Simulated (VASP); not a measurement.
**RbCl (relaxed from the CsCl type structure, space group Pm-3m): computed properties**

Computed with PBE GGA, VASP's PBE PAW potentials (set 64) (plane waves; VASP).

```yaml
space_group: Pm-3m (221)
cell: a = b = c = 4.000 Å, α = β = γ = 90.00°
volume_per_atom: 31.99 Å³/atom
density: 3.14 g/cm³
```

```
CELL_PARAMETERS angstrom
      3.99954     0.00000     0.00000
      0.00000     3.99954     0.00000
      0.00000     0.00000     3.99954
ATOMIC_POSITIONS crystal
  Rb 0.00000 0.00000 0.00000
  Cl 0.50000 0.50000 0.50000
```

The structure was generated: RbCl was put into the CsCl type type (Pm-3m), which need not be its known phase. It was relaxed first, which changed the volume by -13 %. Symmetry was kept, so distortions that lower it aren't found.
